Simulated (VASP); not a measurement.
# TePd (F-43m) in VASP: further runs, part 2 of 2

VASP 6.6.1.

## (3) Single point, LDA

This run uses another cell than the first one, of 36.28 Å³/atom.

The input, INCAR:

```
  PREC = Accurate
  ENCUT = 500
  EDIFF = 1E-6
  ISMEAR = -1
  SIGMA = 0.05
  LREAL = F
  LASPH = T
  NELM = 120
  ALGO = Normal
  ISIF = 2
  LWAVE = F
  LCHARG = F
  GGA = CA
  NBANDS = 15
  GGA_COMPAT = F
```

The input, KPOINTS:

```
Automatic mesh
0
Gamma
  7 7 7
```

The input, POSCAR:

```
TePd
1.0
    0.0000000000      3.3105989600      3.3105989600
    3.3105989600      0.0000000000      3.3105989600
    3.3105989600      3.3105989600      0.0000000000
Pd Te
1 1
Direct
    0.0000000000      0.0000000000      0.0000000000
    0.2500000000      0.2500000000      0.2500000000
```

Potentials or basis: VASP PAW LDA potentials, release 64 (Pd, Te).

On the command line:

```console
$ cat potpaw_LDA.64/Pd/POTCAR potpaw_LDA.64/Te/POTCAR > POTCAR
$ mpirun -np 1 vasp_std > vasp.out
```

OUTCAR:

```text
PREC = Accurate
   ENCUT = 500
   EDIFF = 1E-6
   ISMEAR = -1
   LREAL = F
   LASPH = T
   NELM = 120
   ISIF = 2
   GGA = CA

 ion  position               nearest neighbor table
   1  0.000  0.000  0.000-   2 2.87   2 2.87   2 2.87   2 2.87
   2  0.250  0.250  0.250-   1 2.87   1 2.87   1 2.87   1 2.87

  LATTYP: Found a face centered cubic cell.
 ALAT       =     6.6211979200

  Lattice vectors:

 A1 = (   0.0000000000,   3.3105989600,   3.3105989600)
 A2 = (   3.3105989600,   0.0000000000,   3.3105989600)
 A3 = (   3.3105989600,   3.3105989600,   0.0000000000)

Analysis of symmetry for initial positions (statically):
=====================================================================
 Subroutine PRICEL returns:
 Original cell was already a primitive cell.

 Routine SETGRP: Setting up the symmetry group for a
 face centered cubic supercell.

 Subroutine GETGRP returns: Found 24 space group operations
 (whereof 24 operations were pure point group operations)
 out of a pool of 48 trial point group operations.

The static configuration has the point symmetry T_d .

[... 166 lines left out ...]
      3      -0.5630      2.00000
      4      -0.5630      2.00000
      5       0.7276      2.00000
      6       0.7276      2.00000
      7       3.8358      0.00000
      8       3.8358      0.00000
      9       3.8358      0.00000
     10       4.3262      0.00000
     11       8.3511      0.00000
     12       8.3511      0.00000
     13       8.3511      0.00000
     14      11.1556      0.00000
[... 329 lines left out ...]
      2      -0.6818      2.00000
      3      -0.4471      2.00000
      4      -0.0718      2.00000
      5       0.6100      2.00000
      6       0.8094      2.00000
      7       1.0551      2.00000
      8       1.4718      2.00000
      9       2.1601      1.99720
     10       7.3758      0.00000
     11       8.1084      0.00000
     12       9.2690      0.00000
     13      10.0011      0.00000
     14      12.0263      0.00000
     15      13.2181      0.00000

------------------------ aborting loop because EDIFF is reached ----------------------------------------

  FORCE on cell =-STRESS in cart. coord.  units (eV):
  Direction    XX          YY          ZZ          XY          YZ          ZX
  --------------------------------------------------------------------------------------
  -------------------------------------------------------------------------------------
  Total       -5.6745515     -5.6745515     -5.6745515      0.0000000     -0.0000000      0.0000000
  in kB     -125.2830748   -125.2830748   -125.2830748      0.0000000     -0.0000000      0.0000000
  external PRESSURE =    -125.2830748 kB  Pullay stress =       0.0000000 kB

 VOLUME and BASIS-vectors are now :
 -----------------------------------------------------------------------------
  energy-cutoff  :      500.00
  volume of cell :       72.57
      direct lattice vectors                 reciprocal lattice vectors
     0.000000000  3.310598960  3.310598960    -0.151030072  0.151030072  0.151030072
     3.310598960  0.000000000  3.310598960     0.151030072 -0.151030072  0.151030072
     3.310598960  3.310598960  0.000000000     0.151030072  0.151030072 -0.151030072

 POSITION                                       TOTAL-FORCE (eV/Angst)
 -----------------------------------------------------------------------------------
      0.00000      0.00000      0.00000        -0.000000     -0.000000     -0.000000
      1.65530      1.65530      1.65530         0.000000      0.000000      0.000000
 -----------------------------------------------------------------------------------
    total drift:                                0.000000      0.000000      0.000000

  FREE ENERGIE OF THE ION-ELECTRON SYSTEM (eV)
  ---------------------------------------------------
  free  energy   TOTEN  =        -9.3251252176 eV

  energy  without entropy=       -9.3019540258  energy(sigma->0) =       -9.31353962
```

stdout:

```text
POSCAR found type information on POSCAR PdTe
 POSCAR found :  2 types and       2 ions
 scaLAPACK will be used
 LDA part: xc-table for (Slater(with rela. corr.)+CA(PZ))
 , standard interpolation
 POSCAR, INCAR and KPOINTS ok, starting setup
 FFT: planning ... GRIDC
 FFT: planning ... GRID_SOFT
 FFT: planning ... GRID
 WAVECAR not read
 entering main loop
```

Wall time 18 s (1 thread of Intel Xeon (Emerald Rapids), shared host); peak memory 0.18 GiB.

Results:

```
Free energy            : -9.3251 eV
Pressure               : -12.5 GPa
Band gap on the k mesh : zero (bands 8 and 9 overlap by 1.94 eV)
```

Levels at points of the mesh, in eV from the Fermi level:
```csv
k point,band 6,band 7,band 8,band 9,band 10,band 11
"(0.00, 0.00, 0.00)",-1.76,1.35,1.35,1.35,1.84,5.86
```

Caveat: the cell stands under tension; spin-orbit coupling is left out, which moves the levels of the heavy elements.

## (4) Single point, PBEsol+D3(BJ)

This run uses another cell than the first one, of 25.49 Å³/atom.

The input, INCAR:

```
SYSTEM = TePd
PREC = Accurate ; ENCUT = 500
EDIFF = 1E-6 ; ISMEAR = -1
SIGMA = 0.05 ; LREAL = .False.
LASPH = .True. ; NELM = 120
ALGO = Normal ; ISIF = 2
LWAVE = .False. ; LCHARG = .False.
GGA = PS ; IVDW = 12
NBANDS = 15 ; GGA_COMPAT = .False.
```

The input, KPOINTS:

```
regular mesh
0
Gamma
  7 7 7
  0 0 0
```

The input, POSCAR:

```
TePd
1.0
    0.0000000000      2.9428527800      2.9428527800
    2.9428527800      0.0000000000      2.9428527800
    2.9428527800      2.9428527800      0.0000000000
Pd Te
1 1
Direct
    0.0000000000      0.0000000000      0.0000000000
    0.2500000000      0.2500000000      0.2500000000
```

Potentials or basis: VASP PAW PBE potentials, release 64 (Pd, Te).

On the command line:

```console
$ cat potpaw_PBE.64/Pd/POTCAR potpaw_PBE.64/Te/POTCAR > POTCAR
$ mpirun -np 1 vasp_std > vasp.out
```

Wall time 13 s (1 thread of Intel Xeon 8481C, shared host); peak memory 0.18 GiB.

The run converged. Its results:

- Free energy: -10.5983 eV
- Pressure: -0.1 GPa
- Band gap on the k mesh: zero (bands 8 and 9 overlap by 3.56 eV)
- Dispersion energy per atom: -0.449 eV

Levels at points of the mesh, in eV from the Fermi level:
| k point | band 6 | band 7 | band 8 | band 9 | band 10 | band 11 |
| --- | --- | --- | --- | --- | --- | --- |
| (0.00, 0.00, 0.00) | -2.92 | 2.48 | 2.48 | 2.48 | 3.05 | 6.17 |

Caveat: the PAW data sets were made with another functional, which shifts forces and pressure a little; spin-orbit coupling is left out, which moves the levels of the heavy elements.

## (5) Single point, PBE

This run uses another cell than the first one, of 37.74 Å³/atom.

The input, INCAR:

```
  PREC = Accurate
  ENCUT = 500
  EDIFF = 1E-6
  ISMEAR = -1
  SIGMA = 0.05
  LREAL = False
  LASPH = True
  NELM = 120
  ALGO = Normal
  ISIF = 2
  LWAVE = False
  LCHARG = True
  GGA = PE
  LELF = True
  LVHAR = True
  NBANDS = 15
  GGA_COMPAT = False
```

The input, KPOINTS:

```
Automatic mesh
0
Gamma
  7 7 7
```

The input, POSCAR:

```
TePd
1.0
    0.0000000000      3.3541644686      3.3541644686
    3.3541644686      0.0000000000      3.3541644686
    3.3541644686      3.3541644686      0.0000000000
Pd Te
1 1
Direct
    0.0000000000      0.0000000000      0.0000000000
    0.2500000000      0.2500000000      0.2500000000
```

On the command line:

```console
$ cat potpaw_PBE.64/Pd/POTCAR potpaw_PBE.64/Te/POTCAR > POTCAR
$ mpirun -np 1 vasp_std > vasp.out
```

It took 24 s on 1 thread of Intel Xeon 8481C, shared host; peak memory 0.21 GiB.

It converged, with:

```
Free energy            : -7.8673 eV
Pressure               : -9.3 GPa
Band gap on the k mesh : zero (bands 8 and 9 overlap by 1.79 eV)
```

Levels at points of the mesh, in eV from the Fermi level:
```tsv
k point	band 5	band 6	band 7	band 8	band 9	band 10	band 11	band 12
(0.00, 0.00, 0.00)	-1.68	-1.68	1.24	1.24	1.24	1.91	5.90	5.90
```

Caveat: the cell stands under tension; spin-orbit coupling is left out, which moves the levels of the heavy elements.

## (6) Summary

```tsv
level	potentials or basis	cell	gap on the mesh (eV)	pressure (GPa)
PBE	VASP PAW PBE potentials, release 64 (Pd, Te)	a = 4.713 Å, angles 60.0°, 2 atoms	none	-9.2
LDA	VASP PAW LDA potentials, release 64 (Pd, Te)	a = 4.682 Å, angles 60.0°, 2 atoms	none	-12.5
PBEsol+D3(BJ)	VASP PAW PBE potentials, release 64 (Pd, Te)	a = 4.162 Å, angles 60.0°, 2 atoms	none	-0.1
PBE	VASP PAW PBE potentials, release 64 (Pd, Te)	a = 4.744 Å, angles 60.0°, 2 atoms	none	-9.3
```

Alike in all rows: task single point; no spin polarisation; k mesh 7 × 7 × 7; cutoff (eV) 500; smearing fermi-dirac 0.05 eV.

Caveats: spin-orbit coupling is left out, which moves the levels of the heavy elements; the cell stands under tension (at least some runs); the PAW data sets were made with another functional, which shifts forces and pressure a little (at least some runs).

Total energies depend on the potentials used, so only differences within one code and one set of settings carry meaning.
